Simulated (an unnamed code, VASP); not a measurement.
# AlAs in two plane-wave programs

Wanted: the spread between two codes on one cell, functional and k mesh. The cell is generated by rule, not measured, and may not be a known phase. The structure shown is the end of the unnamed-code relaxation below.

Main program and level: unnamed code; plane waves, with VASP 6.6.1 beside it; PBE.

## 1. The structure

Symmetry: I-4m2, No. 119, tetragonal system. Conventional cell: a = 3.974 Å, b = 3.974 Å, c = 5.824 Å, α = 90.00°, β = 90.00°, γ = 90.00°. Nearest to Al lie 4 As at 2.46 Å. As has 4 Al at 2.46 Å nearest. Farther neighbours are not listed.

## 2. The unnamed code: relaxation, PBE

The unnamed code runs on its default PAW (the set named soft_2) files.

This run makes the geometry at which the two programs are then compared.

Input file input.yaml:

```yaml
crystal:
  lattice:
    - [3.974, 0.0, 0.0]
    - [0.0, 3.974, 0.0]
    - [0.0, 0.0, 5.8069407122]
  atoms:
    - { symbol: Al, position: [0.0, 0.0, 0.0] }
    - { symbol: As, position: [0.5, 0.0, 0.25] }
    - { symbol: Al, position: [0.5, 0.5, 0.5] }
    - { symbol: As, position: [0.0, 0.5, 0.75] }
kpoints:
  mp_grid: { grid: [6, 6, 4] }
scf:
  occupations: { method: fixed }
  max_iter: 120
hamiltonian:
  xc: pbe
output: {}
relax:
  f_tol: 0.01
  max_steps: 40
  cell: { fix: [a, b, angles] }
```

Command:

```console
dft run input.yaml --threads 4 --pin off --max-ram 10240MiB --backend cpu --events-out ev --progress --plain --runs-dir out
```

Numbers of over 12 decimals in the logs are rounded to 6 here.

The log of the run:

```text
Engine: dft, aarch64-unknown-linux-gnu
Pseudopotentials: kind: paw
Pseudopotential: Al, paw, valence charge 3, recommended cutoff 420 eV (normal), Al.paw
Pseudopotential: As, paw, valence charge 15, recommended cutoff 420 eV (normal), As.paw
Functional definition: PBE
  parameter kappa = 0.804
  parameter beta = 0.066725
  exchange = pbe_x(kappa = kappa, mu = beta*pi^2/3)
  correlation = pbe_c(beta = beta)
Crystal: 4 atoms, lattice volume = 91.707 Å³
Basis set: ecut = 420 eV, 1803 PW (Γ), exchange–correlation on 54×54×80 points (8 copies of the dense FFT grid, shifted against one another)
Bands: 22, of which v1, the nominal top of the filled ones, is band 18 counted from 1 (17 counted from 0)
Symmetry: 16 space group operations
Space group: I-4m2 (ITA 119), of the structure as read, at distance tolerance 4.5e-5 Å
k-points: 30 of 144 (time reversal used)
Non-local potential: Al, projectors of the file, l = 0: 2, l = 1: 2, l = 2: 1
Non-local potential: As, projectors of the file, l = 0: 2, l = 1: 2, l = 2: 3, l = 3: 1
PAW form: soft (Blöchl's): semilocal exchange-correlation on the pseudo side does not see the compensation charge
PAW one-centre angular grid: Al, 110 points (default); XC on 64 Gauss nodes
PAW one-centre angular grid: As, 590 points (default); XC on 64 Gauss nodes
Initial density: superposition of atomic densities (neutral atoms: chi_scale 0, normalization atom), corrected by the library's trained network
Initial wavefunctions: pseudopotential atomic-orbital guess
Functional: x = pbe(κ = 0.804, μ = 0.219515), c = pbe(β = 0.066725)
SCF iter   1: F=—  HF=-10789.199910 eV  |F-HF|=—  |Δ(HF+E_count)|=         —  Δρ=1.61e-3  dr2=4.43e-3  ethr=1.77e-3  ⟨swp⟩=5.0  Hψ=2692  notcnv=0  defer=55
preconditioner: auto → Resta (q_TF=auto, 2.335 Å⁻¹)  ε∞=4.4  [insulator: Δε(μ)=1.331 eV  Ē_g=8.359 eV  n_scr=20 (ndim 8)  ℏωp=15.5 eV  f_vac=0.006  ε∞_Penn≈4.4]
SCF iter   2: F=—  HF=-10789.198519 eV  |F-HF|=—  |Δ(HF+E_count)|=   1.39e-3  Δρ=8.36e-4  dr2=1.23e-3  ethr=1.23e-5  ⟨swp⟩=2.0  Hψ=1010  notcnv=0  defer=60
SCF iter   3: F=—  HF=-10789.198363 eV  |F-HF|=—  |Δ(HF+E_count)|=   1.56e-4  Δρ=1.86e-4  dr2=4.45e-5  ethr=3.41e-6  ⟨swp⟩=2.0  Hψ=956  notcnv=0  defer=60
SCF iter   4: F=—  HF=-10789.198429 eV  |F-HF|=—  |Δ(HF+E_count)|=   6.57e-5  Δρ=8.72e-5  dr2=1.47e-5  ethr=1.23e-7  ⟨swp⟩=2.0  Hψ=1200  notcnv=0  defer=14
SCF iter   5: F=—  HF=-10789.198422 eV  |F-HF|=—  |Δ(HF+E_count)|=   6.37e-6  Δρ=3.20e-5  dr2=1.39e-6  ethr=4.08e-8  ⟨swp⟩=2.0  Hψ=1200  notcnv=0  defer=12
SCF iter   6: F=—  HF=-10789.198424 eV  |F-HF|=—  |Δ(HF+E_count)|=   2.06e-6  Δρ=8.13e-6  dr2=5.91e-8  ethr=2.78e-10  ⟨swp⟩=3.0  Hψ=2653  notcnv=0
SCF iter   7: F=-10789.198424 eV  HF=-10789.198424 eV  |F-HF|=2.75e-9  |Δ(HF+E_count)|=   9.06e-8  Δρ=1.15e-6  dr2=1.27e-9  ethr=1.64e-10  ⟨swp⟩=4.0  Hψ=2110  notcnv=0
SCF 1 converged in 7 iterations: F = -10789.198424 eV  dr2 = 1.27e-9
  greatest PAW one-centre occupation: 0.999 electrons in one spin orbital (limit 2), on the As atom at site 3 (counted from 0), in its partial waves of l = 2
relax step   1: F+E_penalty+E_count = -10789.19842430 eV  Δ(F+E_penalty+E_count) = +0.000e0 eV  max|allowed force component| = 1.610e-17 eV/Å  Δτ_max = 0.0000 Å  P = +1.718 GPa  Ω = 91.707 Å³  fix = [a, b, alpha, beta, gamma]  reactions: a +2.398, b +2.398 GPa  (7 SCF iters, dr2 threshold 1.00e-7 eV, accepted)
[...]
relax step   2: F+E_penalty+E_count = -10789.19868478 eV  Δ(F+E_penalty+E_count) = -2.605e-4 eV  max|allowed force component| = 8.197e-17 eV/Å  Δτ_max = 0.0000 Å  P = +1.492 GPa  Ω = 91.979 Å³  energy of the carried Pulay correction = -4.831e-5 eV  fix = [a, b, alpha, beta, gamma]  reactions: a +2.236, b +2.236 GPa  (4 SCF iters, dr2 threshold 3.20e-7 eV, accepted)
[...]
relax step   3: F+E_penalty+E_count = -10789.19873016 eV  Δ(F+E_penalty+E_count) = -4.538e-5 eV  max|allowed force component| = 8.907e-17 eV/Å  Δτ_max = 0.0000 Å  P = +1.493 GPa  Ω = 91.979 Å³  fix = [a, b, alpha, beta, gamma]  reactions: a +2.236, b +2.236 GPa  stress off target by 7.35e-3 GPa on what of the cell is left free  SCF on the basis re-selected at this cell (its energy is not comparable with the rows above)  (5 SCF iters)
basis re-selected at this cell: Δ(F+E_penalty+E_count) = -4.538e-5 eV, ΔP = +0.001 GPa vs the last step (what re-selecting the basis moved, of the pressure what is left beyond the Pulay correction that the steps carried, after the strain that the cell walked since its last selection, with what the two solves' SCF thresholds leave and, on support functions, any second-order correction that the steps lacked; it is no m [...]
SCF converged after 5 iterations
Free energy (F): -10789.198730 eV
Harris-Foulkes:  -10789.198730 eV  (|F-HF|=3.82e-11)
Internal energy: -10789.198730 eV  (E = F + TS)
E sigma→0 (E₀):  -10789.198730 eV
Fermi energy:    6.279866 eV
--- Per-component energies (eV) ---
  E_band       = -537.423491
  E_kinetic    = 252.808434
  E_local      = -4248.571607  (includes V_loc(G=0)·N_el)
  E_nonlocal   = -1319.972794
  E_hartree    = 2269.797612
  E_xc         = -237.838782
  E_vxc        = -216.410125  (∫ρ·V_xc dr)
  E_paw        = -4606.127819  (= ΣΔE_a)
  E_vpaw       = 455.127091  (= ΣTr[D̂ρ^β])
  E_aug_tail   = 0.000012  (compensation charges beyond the density's cutoff)
  E_ewald      = -2899.293786
  E_smearing   = -0.000000  (= −TS)
  E_closure    = -0.000000  (closes the sum)
  Σ components = -10789.198730   (vs F -10789.198730, Δ=0.00e0)
--- Forces (eV/Å), atoms counted from 1 ---
  atom   1  Al    -0.00000000    -0.00000000     0.00000000
  atom   2  As     0.00000000     0.00000000    -0.00000000
  atom   3  Al    -0.00000000    -0.00000000     0.00000000
  atom   4  As     0.00000000     0.00000000    -0.00000000
  max |Σ_I F_I| component: 2.54e-16 eV/Å
--- Stress (GPa, compression-positive) ---
        2.236298       0.000000       0.000000
        0.000000       2.236298       0.000000
        0.000000       0.000000       0.007348
  P = ⅓ Tr σ = 1.4933 GPa (14.933 kbar)
--- Relaxed structure (2 steps of the walk, 2 accepted, 1 SCFs on fresh bases) ---
  F+E_penalty+E_count = -10789.19873016 eV   max|allowed force component| = 8.907e-17 eV/Å   (the final SCF, on the basis selected at the relaxed cell)
  cell:  # Å, volume = 91.9794 Å³
    - [3.974, 0.0, 0]
    - [0.0, 3.974, 0.0]
    - [0, 0.0, 5.824182]
  atoms:
    - { symbol: Al, position: [0, 0, 0] }
    - { symbol: As, position: [0.5, 0, 0.250000] }
    - { symbol: Al, position: [0.5, 0.5, 0.500000] }
    - { symbol: As, position: [0, 0.5, 0.75] }
```

It took 4.2 s on 4 threads of Arm Neoverse V1, shared host; peak memory 0.38 GiB.

## 3. VASP: single point, PBE

The same cell, functional and mesh now go to VASP, with its own data sets.

Lines of VASP's logs that name or quote its potential files are left out.

Input file INCAR:

```
SYSTEM = AlAs
PREC = Accurate
ENCUT = 500
EDIFF = 1E-06
NELM = 120
ISMEAR = 0
SIGMA = 0.01
LREAL = .FALSE.
ALGO = Normal
GGA = PE
NBANDS = 14
LORBIT = 11
LWAVE = .FALSE.
LCHARG = .FALSE.
ISIF = 2
LASPH = .TRUE.
GGA_COMPAT = .FALSE.
EFERMI = MIDGAP
```

Input file POSCAR:

```
AlAs
1.0
    3.9740000000      0.0000000000      0.0000000000
    0.0000000000      3.9740000000      0.0000000000
    0.0000000000      0.0000000000      5.8241816060
Al As
2 2
Direct
    0.0000000000      0.0000000000      0.0000000000
    0.5000000000      0.5000000000      0.5000000000
    0.5000000000      0.0000000000      0.2500000000
    0.0000000000      0.5000000000      0.7500000000
```

Input file KPOINTS:

```
Automatic mesh
0
Gamma
6 6 4
0 0 0
```

The projector-augmented-wave data sets are Al and As (PBE family, release 64).

Command:

```console
mpirun -np 1 vasp_std
```

The log of the run:

```text
[banner, memory and clock lines left out]
running    1 mpi-ranks, on    1 nodes
 distrk:  each k-point on    1 cores,    1 groups
 distr:  one band on    1 cores,    1 groups

 POSCAR found type information on POSCAR AlAs
 POSCAR found :  2 types and       4 ions
 LDA part: xc-table for (Slater+PW92), standard interpolation
 POSCAR, INCAR and KPOINTS ok, starting setup
 FFT: planning ... GRIDC
 FFT: planning ... GRID_SOFT
 FFT: planning ... GRID
 WAVECAR not read
 entering main loop
       N       E                     dE             d eps       ncg     rms          rms(c)
DAV:   1     0.405950750866E+02    0.40595E+02   -0.54436E+03   840   0.860E+02
DAV:   2    -0.158530367735E+02   -0.56448E+02   -0.51734E+02  1148   0.133E+02
DAV:   3    -0.191454892569E+02   -0.32925E+01   -0.32757E+01  1098   0.330E+01
DAV:   4    -0.191848743645E+02   -0.39385E-01   -0.39380E-01   972   0.442E+00
DAV:   5    -0.191856872315E+02   -0.81287E-03   -0.81271E-03  1204   0.641E-01    0.450E+00
DAV:   6    -0.188070974883E+02    0.37859E+00   -0.50285E-01   954   0.330E+00    0.261E+00
DAV:   7    -0.187422492507E+02    0.64848E-01   -0.26936E-01  1008   0.244E+00    0.892E-01
DAV:   8    -0.187431681811E+02   -0.91893E-03   -0.15309E-02   912   0.710E-01    0.156E-01
DAV:   9    -0.187435524158E+02   -0.38423E-03   -0.66549E-04  1050   0.168E-01    0.786E-02
DAV:  10    -0.187437715954E+02   -0.21918E-03   -0.32888E-04   882   0.112E-01    0.204E-02
DAV:  11    -0.187437686385E+02    0.29569E-05   -0.22157E-05  1056   0.243E-02    0.101E-02
DAV:  12    -0.187437693632E+02   -0.72474E-06   -0.23079E-06   928   0.982E-03
   1 F= -.18743769E+02 E0= -.18743769E+02  d E =0.000000E+00
```

From OUTCAR (step 3):

```text
ion  position               nearest neighbor table
   1  0.000  0.000  0.000-   3 2.46   4 2.46   4 2.46   3 2.46
   2  0.500  0.500  0.500-   3 2.46   4 2.46   3 2.46   4 2.46
   3  0.500  0.000  0.250-   1 2.46   2 2.46   2 2.46   1 2.46
   4  0.000  0.500  0.750-   1 2.46   2 2.46   1 2.46   2 2.46

  LATTYP: Found a simple tetragonal cell.
 ALAT       =     3.9740000000
 C/A-ratio  =     1.4655716170

 Subroutine GETGRP returns: Found  8 space group operations
 (whereof  8 operations were pure point group operations)

The static configuration has the point symmetry D_2d.

 Found     30 irreducible k-points:

   k-points           NKPTS =     30   k-points in BZ     NKDIM =     30   number of bands    NBANDS=     14

   dimension x,y,z NGX =    30 NGY =   30 NGZ =   42
   dimension x,y,z NGXF=    60 NGYF=   60 NGZF=   84

   ENCUT  =  500.0 eV  36.75 Ry    6.06 a.u.   7.25  7.25 10.62*2*pi/ulx,y,z

   NELECT =      16.0000    total number of electrons

 k-points in reciprocal lattice and weights: Automatic mesh
   0.00000000  0.00000000  0.00000000       0.007
   0.16666667  0.00000000  0.00000000       0.028
   0.33333333  0.00000000  0.00000000       0.028
   0.50000000  0.00000000  0.00000000       0.014
   0.16666667  0.16666667  0.00000000       0.028
   0.33333333  0.16666667  0.00000000       0.056
   0.50000000  0.16666667  0.00000000       0.028
   0.33333333  0.33333333  0.00000000       0.028
   0.50000000  0.33333333  0.00000000       0.028
[...]
0.50000000  0.33333333  0.50000000       0.028
   0.50000000  0.50000000  0.50000000       0.007

 average (electrostatic) potential at core
       1 -76.3246       2 -76.3246       3 -49.6899       4 -49.6899

 E-fermi :   4.5064

 k-point     1 :       0.0000    0.0000    0.0000
  band No.  band energies     occupation
    ...
      4       1.7925      2.00000
      5       1.7925      2.00000
      6       3.6512      2.00000
      7       3.8362      2.00000
      8       3.8362      2.00000
      9       5.3519      0.00000
     10       5.7124      0.00000
     11       6.2842      0.00000
     12       8.0222      0.00000
     13       8.0222      0.00000
    ...

 k-point     2 :       0.1667    0.0000    0.0000
  band No.  band energies     occupation
    ...
      4       0.9058      2.00000
      5       1.9610      2.00000
      6       2.3018      2.00000
      7       3.1652      2.00000
      8       3.7932      2.00000
      9       5.8818      0.00000
     10       6.7425      0.00000
     11       7.6013      0.00000
     12       7.9558      0.00000
     13       8.2047      0.00000
    ...

 k-point     3 :       0.3333    0.0000    0.0000
  band No.  band energies     occupation
    ...
      4       0.2448      2.00000
      5       0.4583      2.00000
      6       2.0139      2.00000
      7       2.4258      2.00000
      8       3.5611      2.00000
      9       6.5517      0.00000
     10       7.4648      0.00000
     11       8.3407      0.00000
     12       8.7444      0.00000
     13       9.6139      0.00000
    ...

  Total        1.3870074      1.3870074      0.1093673      0.0000000      0.0000000      0.0000000
  in kB       24.1601001     24.1601001      1.9050549      0.0000000      0.0000000      0.0000000
  external PRESSURE =      16.7417517 kB  Pullay stress =       0.0000000 kB

  energy-cutoff  :      500.00
  volume of cell :       91.98
      direct lattice vectors                 reciprocal lattice vectors
     3.974000000  0.000000000  0.000000000     0.251635632  0.000000000  0.000000000
     0.000000000  3.974000000  0.000000000     0.000000000  0.251635632  0.000000000
     0.000000000  0.000000000  5.824181606     0.000000000  0.000000000  0.171697943

 POSITION                                       TOTAL-FORCE (eV/Angst)
 -----------------------------------------------------------------------------------
      0.00000      0.00000      0.00000         0.000000     -0.000000     -0.000000
      1.98700      1.98700      2.91209        -0.000000      0.000000     -0.000000
      1.98700      0.00000      1.45605        -0.000000      0.000000     -0.000000
      0.00000      1.98700      4.36814        -0.000000      0.000000      0.000000
 -----------------------------------------------------------------------------------
    total drift:                                0.000000     -0.000000     -0.000000

  FREE ENERGIE OF THE ION-ELECTRON SYSTEM (eV)
  ---------------------------------------------------
  free  energy   TOTEN  =       -18.7437693632 eV

  energy  without entropy=      -18.7437693632  energy(sigma->0) =      -18.74376936

 total charge
# of ion       s       p       d       tot
------------------------------------------
    1        0.404   0.364   0.000   0.768
    2        0.404   0.364   0.000   0.768
    3        1.193   1.676   0.024   2.893
    4        1.193   1.676   0.024   2.893
--------------------------------------------------
tot          3.193   4.080   0.048   7.321

[... 3 further parts left out ...]
```

The run ends at a pressure of 1.67 GPa.

## 4. Differences

Known differences besides the potentials themselves: fixed occupations in the unnamed code, narrow Gaussian smearing in VASP; the data sets hold 36 valence electrons in the unnamed code (on its default PAW (the set named soft_2) files) and 16 in VASP; the cutoff is 420 eV in the unnamed code and 500 eV in VASP; the unnamed code's pressure holds a Pulay correction, VASP's none. Total energies have different zeros and are not compared.

Compared:

| quantity | unnamed code | VASP | difference |
| --- | --- | --- | --- |
| pressure (GPa) | 1.49 | 1.67 | -0.18 |
| gap on the k mesh (eV) | 1.350 | 1.340 | +0.010 |

A gap on the mesh is an upper bound, since the band edges may lie between its points.

## 5. Results

```
difference in gap on the k mesh (single point, PBE) : 0.0100 eV
```

What this shows: The difference in gap on the k mesh is 0.0100 eV (single point, PBE), within the 0.08 eV picked in this series as the mark of a large difference. The data sets hold unlike numbers of valence electrons (36 in the unnamed code and 16 in VASP), so part of the differences may come from the potentials. Such differences can come from data sets, numerical settings and the points named under the comparisons, not from the functional's error against experiment.

[Lines on the potential files, build, host, timing and source positions are cut from VASP's logs without a mark.]

[Logs are printed without paths, hosts, clocks, repeated set-up lines and the standing remarks that a program may print on its own settings, such as how far it seeks lower states.]

[Hosts, paths, dates, database ids (printed as entryN), source tags and the programs' standing remarks are cut or masked in the printed files.]

[VASP runs that did not converge can be left out without a line of their own.]
